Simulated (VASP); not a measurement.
A convergence study with VASP on YN (rock salt): one setting is varied, all else stays as given below, so the limit is that of these other settings.

```yaml
crystal:
  lattice:
    - [0.00000, 2.44000, 2.44000]
    - [2.44000, 0.00000, 2.44000]
    - [2.44000, 2.44000, 0.00000]
  atoms:
    - { symbol: Y, position: [0.00000, 0.00000, 0.00000] }
    - { symbol: N, position: [0.50000, 0.50000, 0.50000] }
```

These are PBE GGA, VASP's PBE PAW potentials (set 64) (plane waves; VASP) values and carry that method's errors. The tightest run used: 700 eV cut-off, 18×18×18 Γ-centred mesh, tetrahedra with Blöchl corrections, potentials Y_sv N.

Gaps are read on the run's mesh, which can miss a band edge.

Question: The settings run are 3×3×3 mesh; 4×4×4 mesh; 5×5×5 mesh; 6×6×6 mesh; 7×7×7 mesh; 8×8×8 mesh; 9×9×9 mesh; 10×10×10 mesh; 11×11×11 mesh; 12×12×12 mesh; 13×13×13 mesh; 14×14×14 mesh; 15×15×15 mesh; 16×16×16 mesh; 17×17×17 mesh; 18×18×18 mesh. From which on does the energy per atom stay within 0.01 eV/atom of the tightest run?

Answer: From 6×6×6 mesh on: it is off by 0.0048 there and by no more than 0.01 in any finer run, while 5×5×5 mesh is off by 0.0112.
| setting | E (eV/atom) | pressure (GPa) | gap on the mesh (eV) | irreducible k-points | difference judged (eV/atom) |
|---|---|---|---|---|---|
| 3×3×3 mesh | -9.0099 | 4.28 | 0.529 | 4 | 0.1055 |
| 4×4×4 mesh | -9.0850 | 3.08 | 0.109 | 8 | 0.0304 |
| 5×5×5 mesh | -9.1042 | 2.69 | 0.342 | 10 | 0.0112 |
| 6×6×6 mesh | -9.1106 | 2.52 | 0.164 | 16 | 0.0048 |
| 7×7×7 mesh | -9.1131 | 2.44 | 0.272 | 20 | 0.0023 |
| 8×8×8 mesh | -9.1143 | 2.62 | 0.176 | 29 | 0.0011 |
| 9×9×9 mesh | -9.1148 | 2.57 | 0.239 | 35 | 0.0006 |
| 10×10×10 mesh | -9.1150 | 2.35 | 0.180 | 47 | 0.0004 |
| 11×11×11 mesh | -9.1152 | 2.34 | 0.221 | 56 | 0.0002 |
| 12×12×12 mesh | -9.1153 | 2.34 | 0.181 | 72 | 0.0001 |
| 13×13×13 mesh | -9.1153 | 2.36 | 0.210 | 84 | 0.0001 |
| 14×14×14 mesh | -9.1154 | 2.33 | 0.182 | 104 | 0.0000 |
| 15×15×15 mesh | -9.1154 | 2.33 | 0.204 | 120 | 0.0000 |
| 16×16×16 mesh | -9.1154 | 2.36 | 0.182 | 145 | 0.0000 |
| 17×17×17 mesh | -9.1154 | 2.37 | 0.199 | 165 | 0.0000 |
| 18×18×18 mesh | -9.1154 | 2.35 | 0.182 | 195 | 0.0000 |

The compound is YN in the rock salt structure. The cell was not relaxed at this level.
